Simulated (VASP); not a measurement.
# Te2Pb (Fm-3m) in VASP: vibrations by perturbation theory with LDA

Aim: the vibrations by perturbation theory of Te2Pb with LDA.

All numbers are computed with VASP 6.6.1; they aren't measurements. Logs are shortened: lines on timing, memory, paths and dates and some standing lists are left out, and cuts for length are marked.

### Step 1. The cell of the first run

Symmetry: Fm-3m, No. 225, cubic system. Conventional cell: a = 7.380 Å, b = 7.380 Å, c = 7.380 Å, α = 90.00°, β = 90.00°, γ = 90.00°. Pb (site symmetry m-3m) has 8 Te at 3.20 Å within 4.2 Å. Within 4.2 Å of Te (site symmetry -43m) lie 4 Pb at 3.20 Å and 6 Te at 3.69 Å.

### Step 2. Vibrations by perturbation theory, LDA

Input file INCAR:

```
PREC = Accurate ; ENCUT = 520
EDIFF = 1E-8 ; ISMEAR = 0
SIGMA = 0.27211 ; LREAL = F
LASPH = T ; NELM = 80
ALGO = Normal ; ISIF = 2
LWAVE = F ; LCHARG = F
NBANDS = 20 ; IBRION = 8
NSW = 1
```

Input file KPOINTS:

```
regular mesh
0
Gamma
  6 6 6
```

Input file POSCAR:

```
Te2Pb
1.0
    0.0000000000      3.6899310144      3.6899310144
    3.6899310144      0.0000000000      3.6899310144
    3.6899310144      3.6899310144      0.0000000000
Pb Te
1 2
Direct
    0.0000000000      0.0000000000      0.0000000000
    0.2500000000      0.2500000000      0.2500000000
    0.7500000000      0.7500000000      0.7500000000
```

Potentials or basis: VASP PAW LDA potentials, release 64 (Pb_d, Te).

Launch:

```console
$ cat potpaw_LDA.64/Pb_d/POTCAR potpaw_LDA.64/Te/POTCAR > POTCAR
$ mpirun -np 1 vasp_std > vasp.out
```

OUTCAR:

```text
PREC = Accurate
   ENCUT = 520
   EDIFF = 1E-8
   ISMEAR = 0
   LREAL = F
   LASPH = T
   NELM = 80
   ISIF = 2
   IBRION = 8
   NSW = 1

 ion  position               nearest neighbor table
   1  0.000  0.000  0.000-   3 3.20   3 3.20   3 3.20   2 3.20   3 3.20   2 3.20   2 3.20   2 3.20

   2  0.250  0.250  0.250-   1 3.20   1 3.20   1 3.20   1 3.20
   3  0.750  0.750  0.750-   1 3.20   1 3.20   1 3.20   1 3.20

  LATTYP: Found a face centered cubic cell.
 ALAT       =     7.3798620288

  Lattice vectors:

 A1 = (   0.0000000000,   3.6899310144,   3.6899310144)
 A2 = (   3.6899310144,   0.0000000000,   3.6899310144)
 A3 = (   3.6899310144,   3.6899310144,   0.0000000000)

Analysis of symmetry for initial positions (statically):
=====================================================================
 Subroutine PRICEL returns:
 Original cell was already a primitive cell.

 Routine SETGRP: Setting up the symmetry group for a
 face centered cubic supercell.

 Subroutine GETGRP returns: Found 48 space group operations
 (whereof 48 operations were pure point group operations)
 out of a pool of 48 trial point group operations.

The static configuration has the point symmetry O_h .

Analysis of symmetry for dynamics (positions and initial velocities):
=====================================================================
 Subroutine PRICEL returns:
 Original cell was already a primitive cell.

 Routine SETGRP: Setting up the symmetry group for a
 face centered cubic supercell.

 Subroutine GETGRP returns: Found 48 space group operations
 (whereof 48 operations were pure point group operations)
 out of a pool of 48 trial point group operations.

The dynamic configuration has the point symmetry O_h .

 Subroutine INISYM returns: Found 48 space group operations
 (whereof 48 operations are pure point group operations),
 and found     1 'primitive' translations

----------------------------------------------------------------------------------------

                                     Primitive cell

  volume of cell :     100.4812

  direct lattice vectors                    reciprocal lattice vectors
     0.000000000  3.689931014  3.689931014    -0.135503888  0.135503888  0.135503888
     3.689931014  0.000000000  3.689931014     0.135503888 -0.135503888  0.135503888
     3.689931014  3.689931014  0.000000000     0.135503888  0.135503888 -0.135503888

  length of vectors
     5.218350485  5.218350485  5.218350485     0.234699619  0.234699619  0.234699619

  position of ions in fractional coordinates (direct lattice)
     0.000000000  0.000000000  0.000000000
     0.250000000  0.250000000  0.250000000
     0.750000000  0.750000000  0.750000000

  ion indices of the primitive-cell ions
   primitive index   ion index
                 1           1
                 2           2
                 3           3

----------------------------------------------------------------------------------------

 KPOINTS: regular mesh

Automatic generation of k-mesh.
 Grid dimensions read from file:
 generate k-points for:    6    6    6

[... 81 lines left out ...]
   AEXX    =    0.0000 exact exchange contribution
   IVDW    =     0    specifies the selected vdW correction
   LEPSILON=     F    determine dielectric tensor
   LRPA    =     F    only Hartree local field effects (RPA)
 non-spin polarized calculation
 Gauss-broadening in eV      SIGMA  =   0.27
  energy-cutoff  :      520.00
  volume of cell :      100.48
 maximum number of plane-waves:      2733
   NGX = 19   NGY = 19   NGZ = 19

--------------------------------------- Ionic step        1  -------------------------------------------

 number of electron      25.9999997 magnetization

 Free energy of the ion-electron system (eV)
  ---------------------------------------------------
  ext. energy  EPLUGINS =         0.00000000
  ---------------------------------------------------
  free energy    TOTEN  =       -11.55997839 eV

  energy without entropy =      -11.46692092  energy(sigma->0) =      -11.51344965

 E-fermi :   5.4614     XC(G=0):  -9.4735

 val. band max:        5.4285510363   @ k =   0.3333   0.3333   0.0000
 cond. band min:       5.5824945210   @ k =  -0.3333   0.1667   0.0000
 fundamental gap:      0.1539434846
 Fermi energy:         5.4613522986

 k-point     1 :       0.0000    0.0000    0.0000
  band No.  band energies     occupation
      1     -11.0939      2.00000
      2     -11.0939      2.00000
      3     -11.0939      2.00000
      4     -11.0461      2.00000
      5     -11.0461      2.00000
      6      -7.1385      2.00000
[... 357 lines left out ...]
     19      12.8861      0.00000
     20      13.0764      0.00000

------------------------ aborting loop because EDIFF is reached ----------------------------------------

  FORCE on cell =-STRESS in cart. coord.  units (eV):
  Direction    XX          YY          ZZ          XY          YZ          ZX
  --------------------------------------------------------------------------------------
  -------------------------------------------------------------------------------------
  Total        0.2940625      0.2940625      0.2940625      0.0000000     -0.0000000      0.0000000
  in kB        4.6888410      4.6888410      4.6888410      0.0000000     -0.0000000      0.0000000
  external PRESSURE =       4.6888410 kB  Pullay stress =       0.0000000 kB

 VOLUME and BASIS-vectors are now :
 -----------------------------------------------------------------------------
  energy-cutoff  :      520.00
  volume of cell :      100.48
      direct lattice vectors                 reciprocal lattice vectors
     0.000000000  3.689931014  3.689931014    -0.135503888  0.135503888  0.135503888
     3.689931014  0.000000000  3.689931014     0.135503888 -0.135503888  0.135503888
     3.689931014  3.689931014  0.000000000     0.135503888  0.135503888 -0.135503888

 POSITION                                       TOTAL-FORCE (eV/Angst)
 -----------------------------------------------------------------------------------
      0.00000      0.00000      0.00000        -0.000000      0.000000     -0.000000
      1.84497      1.84497      1.84497        -0.000000      0.000000      0.000000
      5.53490      5.53490      5.53490         0.000000     -0.000000     -0.000000
 -----------------------------------------------------------------------------------
    total drift:                               -0.000000      0.000000      0.000000

  FREE ENERGIE OF THE ION-ELECTRON SYSTEM (eV)
  ---------------------------------------------------
  free  energy   TOTEN  =       -11.5599783888 eV

  energy  without entropy=      -11.4669209158  energy(sigma->0) =      -11.51344965

[... ionic steps 2 to 3 ...]

--------------------------------------- Ionic step        4  -------------------------------------------

------------------------ aborting loop because EDIFF is reached ----------------------------------------

[... ionic steps 5 to 6 ...]

--------------------------------------- Ionic step        7  -------------------------------------------

 Free energy of the ion-electron system (eV)
  ---------------------------------------------------
  ---------------------------------------------------
  free energy    TOTEN  =        -0.05062982 eV

  energy without entropy =       -0.05062982

------------------------ aborting loop because EDIFF is reached ----------------------------------------

 INTERNAL STRAIN TENSOR  FOR ION    2  DIRECTION 1   (eV/Angst):
 -----------------------------------------------------------------------------
     0.00383  0.00000  0.00000
     0.00000 -0.00261 -5.01296
     0.00000 -5.01296 -0.00261

 INTERNAL STRAIN TENSOR FOR ION    3 for displacements in x,y,z  (eV/Angst):
          X           Y           Z          XY          YZ          ZX
  --------------------------------------------------------------------------------
  x     0.00000     0.00000     0.00000     0.00000     5.01296     0.00000
  y     0.00000     0.00000     0.00000     0.00000     0.00000     5.01296
  z     0.00000     0.00000     0.00000     5.01296     0.00000     0.00000

 SECOND DERIVATIVES (NOT SYMMETRIZED)
 ------------------------------------
               1X          1Y          1Z          2X          2Y          2Z          3X          3Y          3Z
  1X    -3.030102    0.000000    0.000000    1.515051    0.000000    0.000000    1.515051    0.000000    0.000000
  1Y     0.000000   -3.030102    0.000000    0.000000    1.515051    0.000000    0.000000    1.515051    0.000000
  1Z     0.000000    0.000000   -3.030102    0.000000    0.000000    1.515051    0.000000    0.000000    1.515051
  2X     1.512329    0.000000    0.000000   -2.337756    0.000000    0.000000    0.825427    0.000000    0.000000
  2Y     0.000000    1.512329    0.000000    0.000000   -2.337756    0.000000    0.000000    0.825427    0.000000
  2Z     0.000000    0.000000    1.512329    0.000000    0.000000   -2.337756    0.000000    0.000000    0.825427
  3X     1.512329    0.000000    0.000000    0.825427    0.000000    0.000000   -2.337756    0.000000    0.000000
  3Y     0.000000    1.512329    0.000000    0.000000    0.825427    0.000000    0.000000   -2.337756    0.000000
  3Z     0.000000    0.000000    1.512329    0.000000    0.000000    0.825427    0.000000    0.000000   -2.337756

 Eigenvectors and eigenvalues of the dynamical matrix
 ----------------------------------------------------

   1 f  =    2.543772 THz    15.982991 2PiTHz   84.851103 cm-1    10.520191 meV
             X         Y         Z           dx          dy          dz
      0.000000  0.000000  0.000000     0.322062   -0.637251    0.206240
      1.844966  1.844966  1.844966    -0.205016    0.405658   -0.131287
      5.534897  5.534897  5.534897    -0.205016    0.405658   -0.131287
[... 43 lines left out ...]
   9 f/i=    0.001137 THz     0.007147 2PiTHz    0.037942 cm-1     0.004704 meV
             X         Y         Z           dx          dy          dz
      0.000000  0.000000  0.000000     0.271180   -0.611241    0.022325
      1.844966  1.844966  1.844966     0.213000   -0.480102    0.017535
      5.534897  5.534897  5.534897     0.213000   -0.480102    0.017535

--------------------------------------------------------------------------------------------------------

 ELASTIC MODULI CONTR FROM IONIC RELAXATION (kBar)
 Direction    XX          YY          ZZ          XY          YZ          ZX
 --------------------------------------------------------------------------------
 XX          -0.0000     -0.0000     -0.0000     -0.0000     -0.0000     -0.0000
 YY          -0.0000     -0.0000     -0.0000     -0.0000     -0.0000     -0.0000
 ZZ          -0.0000     -0.0000     -0.0000     -0.0000     -0.0000     -0.0000
 XY          -0.0000     -0.0000     -0.0000   -253.3498     -0.0000      0.0000
 YZ          -0.0000     -0.0000     -0.0000     -0.0000   -253.3498     -0.0000
 ZX          -0.0000     -0.0000     -0.0000      0.0000     -0.0000   -253.3498
 --------------------------------------------------------------------------------
```

It took 2.6 min on 1 thread of AMD EPYC 9R45 (Zen 5), shared host; peak memory 0.35 GiB.

What came out:

```yaml
Highest_phonon_frequency_at_Γ_LO-TO_splitting_left_out: 85 cm⁻¹
```

Phonon frequencies in cm⁻¹ (negative: imaginary):
| q point | frequencies |
| --- | --- |
| (0.000, 0.000, 0.000) | 0 0 0 82 82 82 85 85 85 |

Caveat: spin-orbit coupling is left out, which moves the levels of the heavy elements.
